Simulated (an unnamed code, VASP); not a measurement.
# Si16C15 in two plane-wave programs

Aim: how closely do two programs agree when they are given the same cell, functional and k mesh? The cell is taken from a series of runs on this material, whose earlier steps may have relaxed or scaled it; both programs get it as it stands.

Calculated with the unnamed code; plane waves, with VASP 6.6.1 beside it; G0W0 gap at PBE.

## Step 1: The structure

The cell holds 31 atoms: 16 Si and 15 C. Its edges and angles: a = 7.548 Å, b = 7.548 Å, c = 7.548 Å, α = 109.5°, β = 109.5°, γ = 109.5°. It derives from SiC. Nearest the centre at fractional (0.000, 0.250, 0.000): Si2 at 1.99 Å, Si16 at 1.99 Å, Si5 at 1.99 Å, Si1 at 1.99 Å, C29 at 3.07 Å, C23 at 3.07 Å, C17 at 3.07 Å, C22 at 3.07 Å. The cell carries charge +2.

## Step 2: VASP: G0W0 gap, PBE

Quasiparticle shifts depend on high empty states and on the cores, so they are the hardest test of two PAW sets.

Lines of VASP's logs that name or quote its potential files are left out.

INCAR reads:

```
SYSTEM = Si16C15
PREC = Accurate
ENCUT = 440
ISMEAR = 0
SIGMA = 0.01
LREAL = Auto
GGA = PE
NELECT = 122
NBANDS = 287
ALGO = EVGW0
NELMGW = 1
ENCUTGW = 65
NOMEGA = 64
PRECFOCK = Fast
NBANDSGW = 69
LWAVE = .FALSE.
LCHARG = .FALSE.
```

POSCAR reads:

```
Si16C15
1.0
   -4.3580000000      4.3580000000     -4.3580000000
    4.3580000000      4.3580000000      4.3580000000
    4.3580000000     -4.3580000000     -4.3580000000
Si C
16 15
Direct
    0.0000000000      0.9858068015      0.0000000000
    0.2641931985      0.5141931985      0.2641931985
    0.5005046221      0.0010779911      0.5005046221
    0.7494266310      0.4989220089      0.7494266310
    0.7358068015      0.2500000000      0.0000000000
    0.0000000000      0.7494953779      0.2505733690
    0.2505733690      0.2500000000      0.4994953779
    0.5005046221      0.7505046221      0.7510779911
    0.4994953779      0.5005733690      0.0000000000
    0.7494266310      0.9994266310      0.2489220089
    0.0000000000      0.5005733690      0.4994953779
    0.2489220089      0.9994266310      0.7494266310
    0.2505733690      0.7494953779      0.0000000000
    0.4994953779      0.2500000000      0.2505733690
    0.7510779911      0.7505046221      0.5005046221
    0.0000000000      0.2500000000      0.7358068015
    0.2478923400      0.7485019778      0.2478923400
    0.5000000000      0.2500000000      0.5000000000
    0.7493903622      0.7514980222      0.7493903622
    0.7521076600      0.5006096378      0.0000000000
    0.0000000000      0.0021076600      0.2506096378
    0.2478923400      0.4978923400      0.4985019778
    0.5014980222      0.9993903622      0.7493903622
    0.5000000000      0.7500000000      0.0000000000
    0.7521076600      0.2500000000      0.2506096378
    0.0000000000      0.7500000000      0.5000000000
    0.2506096378      0.2500000000      0.7521076600
    0.2506096378      0.0021076600      0.0000000000
    0.4985019778      0.4978923400      0.2478923400
    0.7493903622      0.9993903622      0.5014980222
    0.0000000000      0.5006096378      0.7521076600
```

KPOINTS reads:

```
Automatic mesh
0
Gamma
2 2 2
0 0 0
```

Potentials, in the order of the species: Si_GW and C_GW (PBE family, release 64).

Command:

```bash
export OMP_NUM_THREADS=3
mpirun -np 1 vasp_std
```

Numbers of over 12 decimals in the logs are rounded to 6 here.

What it wrote:

```text
[banner, memory and clock lines left out]
running    1 mpi-ranks, on    1 nodes
[...]
Offloading initialized ...    1 GPUs detected
[...]
|                                                                             |
|           W    W    AA    RRRRR   N    N  II  N    N   GGGG   !!!           |
|           W    W   A  A   R    R  NN   N  II  NN   N  G    G  !!!           |
|           W    W  A    A  R    R  N N  N  II  N N  N  G       !!!           |
|           W WW W  AAAAAA  RRRRR   N  N N  II  N  N N  G  GGG   !            |
|           WW  WW  A    A  R   R   N   NN  II  N   NN  G    G                |
|           W    W  A    A  R    R  N    N  II  N    N   GGGG   !!!           |
|                                                                             |
|     The default for ENCUTGWSOFT is different in this version of VASP.       |
|     please manually set ENCUTGWSOFT =65 in the INCAR file.                  |
|                                                                             |

[...]
95.494    0.000  117.485    0.000  153.050    0.000  220.182    0.000
 responsefunction array rank=     392
 LDA part: xc-table for (Slater+PW92), standard interpolation

 allocating  64 responsefunctions rank=   392
 shmem allocating  64 responsefunctions rank=   392
 response function shared by NCSHMEM nodes    1
 Doing            64  frequencies on each core in blocks of            64
NQ=   1    0.0000    0.0000    0.0000,
|.........|.........|.........|.........|.........|.........|.........|.........
 performed        339000 updates of chi_q(r,r)
 total number of BLAS operations        394.13 Gflops
NQ=   2    0.5000    0.0000    0.0000,
|.........|.........|.........|.........|.........|.........|.........|.........
 performed        797000 updates of chi_q(r,r)
 total number of BLAS operations        957.42 Gflops
NQ=   3    0.5000    0.5000    0.5000,
|.........|.........|.........|.........|.........|.........|.........|.........
 performed       1136000 updates of chi_q(r,r)
 total number of BLAS operations       1329.12 Gflops
 resolving degeneracies of screened two electron integrals

 calculate QP shifts <psi_nk| G(iteration)W_0 |psi_nk>: iteration 1
 entering main loop
[key lines of the parts left out:]
E-fermi :   8.2702
```

From OUTCAR (step 2):

```text
 QP shifts <psi_nk| G(iteration)W_0 |psi_nk>: iteration 1
 for sc-GW calculations column KS-energies equals QP-energies in previous step
 and V_xc(KS)=  KS-energies - (<T + V_ion + V_H > + <T+V_H+V_ion>^1  + <V_x>^1)
 k-point   1 :       0.0000    0.0000    0.0000
  band No.  KS-energies  QP-energies   sigma(KS)   V_xc(KS)     V^pw_x(r,r')   Z            occupation Imag(sigma)
    ...
     58       6.4470       6.5991     -14.0623     -14.2592     -17.1706       0.7723       2.0000       0.0792
     59       7.2203       7.4651     -14.2057     -14.5204     -17.2043       0.7779       2.0000       0.0721
     60       7.2203       7.4651     -14.2057     -14.5204     -17.2043       0.7779       2.0000       0.0721
     61       7.2203       7.4651     -14.2057     -14.5204     -17.2043       0.7779       2.0000       0.0721
     62       9.1797       9.8325      -9.5707     -10.3890      -6.0860       0.7977       0.0000      -0.0583
     63       9.1797       9.8325      -9.5707     -10.3890      -6.0860       0.7977       0.0000      -0.0583
     64       9.3384      10.0039      -9.8140     -10.6496      -6.4012       0.7964       0.0000      -0.0575
     65      10.2456      11.0102     -10.6787     -11.6905      -7.2341       0.7558       0.0000      -0.0811
    ...

[... 3 further parts left out ...]
[key lines of the parts left out:]
E-fermi :   8.2702
```

The cell is charged against a uniform background.

## Step 3: unnamed code: G0W0 gap, PBE

The unnamed code runs on its default PAW (the set named soft_2) files.

The same cell, functional and mesh now go to the unnamed code, which takes its cutoff from its data sets.

input.yaml reads:

```yaml
crystal:
  lattice:
    - [-4.358, 4.358, -4.358]
    - [4.358, 4.358, 4.358]
    - [4.358, -4.358, -4.358]
  atoms:
    - { symbol: Si, position: [0.0, -0.0141931985, 0.0] }
    - { symbol: Si, position: [0.2641931985, 0.5141931985, 0.2641931985] }
    - { symbol: Si, position: [0.5005046221, 0.0010779911, 0.5005046221] }
    - { symbol: Si, position: [0.749426631, 0.4989220089, 0.749426631] }
    - { symbol: Si, position: [0.7358068015, 0.25, 0.0] }
    - { symbol: Si, position: [0.0, 0.7494953779, 0.250573369] }
    - { symbol: Si, position: [0.250573369, 0.25, 0.4994953779] }
    - { symbol: Si, position: [0.5005046221, 0.7505046221, 0.7510779911] }
    - { symbol: Si, position: [0.4994953779, 0.500573369, 0.0] }
    - { symbol: Si, position: [0.749426631, -0.000573369, 0.2489220089] }
    - { symbol: Si, position: [0.0, 0.500573369, 0.4994953779] }
    - { symbol: Si, position: [0.2489220089, -0.000573369, 0.749426631] }
    - { symbol: Si, position: [0.250573369, 0.7494953779, 0.0] }
    - { symbol: Si, position: [0.4994953779, 0.25, 0.250573369] }
    - { symbol: Si, position: [0.7510779911, 0.7505046221, 0.5005046221] }
    - { symbol: Si, position: [0.0, 0.25, 0.7358068015] }
    - { symbol: C, position: [0.24789234, 0.7485019778, 0.24789234] }
    - { symbol: C, position: [0.5, 0.25, 0.5] }
    - { symbol: C, position: [0.7493903622, 0.7514980222, 0.7493903622] }
    - { symbol: C, position: [0.75210766, 0.5006096378, 0.0] }
    - { symbol: C, position: [0.0, 0.00210766, 0.2506096378] }
    - { symbol: C, position: [0.24789234, 0.49789234, 0.4985019778] }
    - { symbol: C, position: [0.5014980222, -0.0006096378, 0.7493903622] }
    - { symbol: C, position: [0.5, 0.75, 0.0] }
    - { symbol: C, position: [0.75210766, 0.25, 0.2506096378] }
    - { symbol: C, position: [0.0, 0.75, 0.5] }
    - { symbol: C, position: [0.2506096378, 0.25, 0.75210766] }
    - { symbol: C, position: [0.2506096378, 0.00210766, 0.0] }
    - { symbol: C, position: [0.4985019778, 0.49789234, 0.24789234] }
    - { symbol: C, position: [0.7493903622, -0.0006096378, 0.5014980222] }
    - { symbol: C, position: [0.0, 0.5006096378, 0.75210766] }
total_charge: 2
kpoints:
  mp_grid: { grid: [2, 2, 2] }
hamiltonian:
  xc: pbe
scf:
  occupations: { method: fixed }
gw:
  n_empty_bands: 226
  ecut_chi: 65
  qp_bands: [v5, c5]
  qp_kpoints: band_edges
  screening: { model: contour_deformation }
```

Command:

```bash
dft run input.yaml --threads 3 --pin off --max-ram 92160MiB --backend cuda --devices 1 --max-vram 13GiB --events-out ev --progress --plain --runs-dir out
```

What it wrote:

```text
GPUs: using 1 of 1 available (devices: 1).
Engine: dft, x86_64-unknown-linux-gnu
Pseudopotentials: kind: paw
Pseudopotential: Si, paw, valence charge 4, recommended cutoff 420 eV (normal), Si.paw
Pseudopotential: C, paw, valence charge 4, recommended cutoff 420 eV (normal), C.paw
Functional definition: PBE
  parameter kappa = 0.804
  parameter beta = 0.066725
  exchange = pbe_x(kappa = kappa, mu = beta*pi^2/3)
  correlation = pbe_c(beta = beta)
device memory: the entry about to start is reckoned to put 4.9 GiB on a device that reports 63.2 GiB free (of which the cap on the GPU budget leaves the run 13.0 GiB)
GPU FFT provider: cuFFT
GPU libraries: cuBLAS 13.8.2, cuFFT 12.4.0, cuSOLVER 12.3.4
Crystal: 31 atoms, lattice volume = 331.071 Å³
Basis set: ecut = 420 eV, 6531 PW (Γ)
Bands: 92, of which v1, the nominal top of the filled ones, is band 61 counted from 1 (60 counted from 0)
Symmetry: 24 space group operations
Space group: I-43m (ITA 217), of the structure as read, at distance tolerance 6.9e-5 Å
k-points: 3 of 8
Non-local potential: Si, projectors of the file, l = 0: 2, l = 1: 2, l = 2: 2
Non-local potential: C, projectors of the file, l = 0: 2, l = 1: 2, l = 2: 1
PAW form: soft (Blöchl's): semilocal exchange-correlation on the pseudo side does not see the compensation charge
PAW one-centre angular grid: Si, 110 points (default); XC on 64 Gauss nodes
PAW one-centre angular grid: C, 110 points (default); XC on 64 Gauss nodes
Initial density: superposition of atomic densities (neutral atoms scaled as one to the charged cell's electrons: chi_scale 0, normalization atom), corrected by the library's trained network
Initial wavefunctions: pseudopotential atomic-orbital guess
GPU buffer pool allocated for 157464 grid points (all kernels)
GPU transforms: local potential and band sums: pruned to the plane-wave sphere, on 54×54×54
Functional: x = pbe(κ = 0.804, μ = 0.219515), c = pbe(β = 0.066725)
SCF iter   1: F=—  HF=-13961.606941 eV  |F-HF|=—  |Δ(HF+E_count)|=         —  Δρ=1.43e-2  dr2=2.51e0  ethr=1.77e-3  ⟨swp⟩=4.3  Hψ=1036  notcnv=0  defer=80
preconditioner: auto → Resta (q_TF=auto, 2.310 Å⁻¹)  ε∞=4.7  [insulator: Δε(μ)=1.771 eV  Ē_g=11.707 eV  n_scr=78 (ndim 8)  ℏωp=22.5 eV  f_vac=0.000  ε∞_Penn≈4.7]
SCF iter   2: F=—  HF=-13961.013538 eV  |F-HF|=—  |Δ(HF+E_count)|=   5.93e-1  Δρ=5.25e-3  dr2=3.85e-1  ethr=1.77e-3  ⟨swp⟩=3.0  Hψ=412  notcnv=0  defer=86
SCF iter   3: F=—  HF=-13960.906095 eV  |F-HF|=—  |Δ(HF+E_count)|=   1.07e-1  Δρ=1.87e-3  dr2=2.18e-2  ethr=3.16e-4  ⟨swp⟩=3.0  Hψ=314  notcnv=0  defer=86
SCF iter   4: F=—  HF=-13960.900250 eV  |F-HF|=—  |Δ(HF+E_count)|=   5.84e-3  Δρ=5.26e-4  dr2=9.99e-4  ethr=1.79e-5  ⟨swp⟩=2.7  Hψ=454  notcnv=0  defer=86
SCF iter   5: F=—  HF=-13960.900239 eV  |F-HF|=—  |Δ(HF+E_count)|=   1.08e-5  Δρ=1.22e-4  dr2=4.55e-5  ethr=8.19e-7  ⟨swp⟩=2.0  Hψ=367  notcnv=0  defer=86
SCF iter   6: F=—  HF=-13960.900257 eV  |F-HF|=—  |Δ(HF+E_count)|=   1.77e-5  Δρ=3.81e-5  dr2=5.58e-6  ethr=3.73e-8  ⟨swp⟩=2.0  Hψ=375  notcnv=0  defer=84
SCF iter   7: F=—  HF=-13960.900256 eV  |F-HF|=—  |Δ(HF+E_count)|=   7.63e-7  Δρ=9.01e-6  dr2=2.18e-7  ethr=4.58e-9  ⟨swp⟩=2.0  Hψ=376  notcnv=0  defer=84
SCF iter   8: F=-13960.900256 eV  HF=-13960.900256 eV  |F-HF|=2.39e-9  |Δ(HF+E_count)|=   1.00e-7  Δρ=1.33e-6  dr2=7.87e-9  ethr=8.20e-11  ⟨swp⟩=15.3  Hψ=1411  notcnv=0
SCF 1 converged in 8 iterations: F = -13960.900256 eV  dr2 = 7.87e-9
  greatest PAW one-centre occupation: 0.646 electrons in one spin orbital (limit 2), on the C atom at site 28 (counted from 0), in its partial waves of l = 0
device memory: the entry about to start is reckoned to put 5.8 GiB (of the 6.0 GiB reckoned in all, the device holds 0.2 GiB already) on a device that reports 63.0 GiB free (of which the cap on the GPU budget leaves the run 12.8 GiB)
NSCF: frozen V_eff on 3 k-points
the band table was solved once the SCF had ended and its energy, with any forces and stress, was formed, with the checks that follow a solve (1174 applications of the Hamiltonian). They found nothing against the state; the energy, forces and stress were not computed again (output.eigenvalues in the input reference)
device memory: the entry about to start is reckoned to put 4.8 GiB on a device that reports 63.2 GiB free (of which the cap on the GPU budget leaves the run 13.0 GiB)
NSCF: frozen V_eff on 3 k-points
G₀W₀ screening: q 1/3
[... further progress lines ...]
device memory: the entry about to start is reckoned to put 1.4 GiB on a device that reports 63.0 GiB free (of which the cap on the GPU budget leaves the run 13.0 GiB)
NSCF: frozen V_eff on 1 k-points
SCF converged after 8 iterations
Free energy (F): -13960.900256 eV
Harris-Foulkes:  -13960.900256 eV  (|F-HF|=2.39e-9)
Internal energy: -13960.900256 eV  (E = F + TS)
E sigma→0 (E₀):  -13960.900256 eV
Fermi energy:    9.008758 eV
--- Per-component energies (eV) ---
  E_band       = 402.510883
  E_kinetic    = 2036.514644
  E_local      = -1748.208081  (includes V_loc(G=0)·N_el)
  E_nonlocal   = 795.448020
  E_hartree    = 556.541814
  E_xc         = -1613.803526
  E_vxc        = -1656.206123  (∫ρ·V_xc dr)
  E_paw        = -9691.475589  (= ΣΔE_a)
  E_vpaw       = -138.121075  (= ΣTr[D̂ρ^β])
  E_aug_tail   = 0.000175  (compensation charges beyond the density's cutoff)
  E_ewald      = -4295.917712
  E_smearing   = -0.000000  (= −TS)
  E_closure    = 0.000000  (closes the sum)
  E_deformation_potential = 35.406422  (in the stress; not in F)
  Σ components = -13960.900256   (vs F -13960.900256, Δ=0.00e0)
--- Band table (eV) ---
  k-point 0: bands = [... 57 lower, 8.0961, 8.8659, 8.8659, 8.8659, 10.8323, 10.8323, 10.9895, 11.8957, ... 27 higher]
  k-point 1: bands = [... 57 lower, 7.7078, 8.2447, 8.6411, 9.0088, 11.0970, 11.0972, 11.5556, 12.5310, ... 27 higher]
  k-point 2: bands = [... 57 lower, 8.1538, 8.1538, 8.1538, 8.5293, 11.5051, 11.5051, 11.5051, 13.3056, ... 27 higher]
--- G₀W₀: contour deformation, 6 samples at zero and on the imaginary axis and 1 off it, 8 q-points, 226 empty bands' worth ---
  eigenvalues of the whole cell's RPA ε∞ on this k-mesh (on a slab, of 1 + 4πα/V) = 8.9922, 8.9922, 8.9922; static W/v taken at q = 0 is 0.111208
  bands read: the sum over 287 bands ends inside a degenerate multiplet in 2 slots, whose members it reads at an even weight; the widest, k=0: bands 286 to 288 (counted from 1) at 2/3 each
  gw.qp_kpoints: band_edges: 3 of 3 stored k-points solved, in 1 pass; an edge of the gap read off the rows below is read off those points alone
    ik  band        ε_KS         Σx   Σc(E_QP)       V_xc       Z   E_QP_lin       E_QP  E_QP is
     0    57      8.0961   -18.3496     3.0547   -15.4375  0.7729     8.2385     8.2389  root
     0    58      8.0961   -18.3496     3.0547   -15.4375  0.7729     8.2385     8.2389  root
     0    59      8.8659   -18.2389     2.9147   -15.5541  0.7776     9.0952     9.0958  root
     0    60      8.8659   -18.2389     2.9147   -15.5541  0.7776     9.0952     9.0958  root
     0    61      8.8659   -18.2389     2.9147   -15.5541  0.7776     9.0952     9.0958  root
     0    62     10.8323    -6.9273    -3.6528   -11.2267  0.8042    11.4839    11.4789  root
     0    63     10.8323    -6.9273    -3.6528   -11.2267  0.8042    11.4839    11.4789  root
     0    64     10.9895    -7.2993    -3.5881   -11.5457  0.8018    11.6529    11.6478  root
     0    65     11.8957    -8.8013    -3.7126   -13.2636  0.7609    12.6600    12.6453  root
     0    66     11.8957    -8.8013    -3.7126   -13.2636  0.7609    12.6600    12.6453  root
     1    57      7.7020   -18.0792     3.1062   -15.0539  0.7698     7.7827     7.7829  root
     1    58      7.7078   -18.4491     3.2486   -15.2739  0.7701     7.7811     7.7812  root
     1    59      8.2447   -17.9867     2.8933   -15.2443  0.7739     8.3952     8.3955  root
     1    60      8.6411   -15.3316     1.8476   -13.5978  0.7738     8.7548     8.7550  root
     1    61      9.0088   -18.4723     2.9319   -15.8095  0.7788     9.2771     9.2779  root
     1    62     11.0970    -8.2959    -3.4917   -12.4635  0.7794    11.7797    11.7729  root
     1    63     11.0972    -8.3414    -3.6095   -12.6226  0.7754    11.7759    11.7688  root
     1    64     11.5556    -8.9102    -3.4557   -13.1229  0.7740    12.3228    12.3126  root
     1    65     12.5310    -7.1523    -3.9369   -11.8874  0.7968    13.3385    13.3293  root
     1    66     12.7146    -6.9481    -3.9947   -11.7203  0.7925    13.5016    13.4920  root
     2    57      8.0097   -18.6453     3.1767   -15.6146  0.7727     8.1554     8.1557  root
     2    58      8.1538   -18.4908     3.0841   -15.5715  0.7728     8.3182     8.3185  root
     2    59      8.1538   -18.4908     3.0841   -15.5715  0.7728     8.3182     8.3185  root
     2    60      8.1538   -18.4908     3.0841   -15.5715  0.7728     8.3182     8.3185  root
     2    61      8.5293   -14.7552     1.5911   -13.2556  0.7719     8.6207     8.6208  root
     2    62     11.5051    -8.7211    -3.5690   -13.0095  0.7685    12.2342    12.2245  root
     2    63     11.5051    -8.7211    -3.5690   -13.0095  0.7685    12.2342    12.2245  root
     2    64     11.5051    -8.7211    -3.5690   -13.0095  0.7685    12.2342    12.2245  root
     2    65     13.3056    -7.2870    -4.1782   -12.2775  0.7882    14.1266    14.1179  root
     2    66     13.3056    -7.2870    -4.1782   -12.2775  0.7882    14.1266    14.1179  root
```

Wall time 6.5 s (1 × NVIDIA H100 80GB HBM3 (shared by up to 6 runs) with 3 threads of AMD EPYC 7R13 (Zen 3), shared host); peak memory 1.3 GiB.

Reading the cycles: dr2 is the Hartree energy of the density residual (eV), the measure of convergence; HF is the Harris–Foulkes estimate of the energy, which meets the free energy F at convergence.

## Step 4: Differences

Known differences besides the PAW data sets themselves: fixed occupations in the unnamed code, narrow Gaussian smearing in VASP; the cutoff is 420 eV in the unnamed code and 440 eV in VASP (PREC = Accurate, projectors in real space); VASP leaves aspherical gradient terms in its spheres out (LASPH is not set), the unnamed code keeps them; the unnamed code integrates over frequency by contour deformation, VASP on a grid of NOMEGA points. Total energies have different zeros and are not compared.

The two programs side by side:

```tsv
quantity	unnamed code	VASP	difference
G0W0 gap on the mesh (eV)	2.20	2.19	+0.01
PBE gap under it (eV)	1.82	1.82	0.00
```

## Step 5: Outcome

- difference in G0W0 gap on the mesh (G0W0 gap, PBE): 0.014 eV

The difference in G0W0 gap on the mesh is 0.014 eV (G0W0 gap, PBE), within the 0.15 eV picked in this series as the mark of a large difference. Differences of this kind measure data sets and numerical settings, not the functional's error against experiment.

[Lines on the potential files, build, host, timing and source positions are cut from VASP's logs without a mark.]

[Logs are printed without paths, hosts, clocks, repeated set-up lines and the standing remarks that a program may print on its own settings, such as how far it seeks lower states.]

[Hosts, paths, dates, database ids (printed as entryN), source tags and the programs' standing remarks are cut or masked in the printed files.]
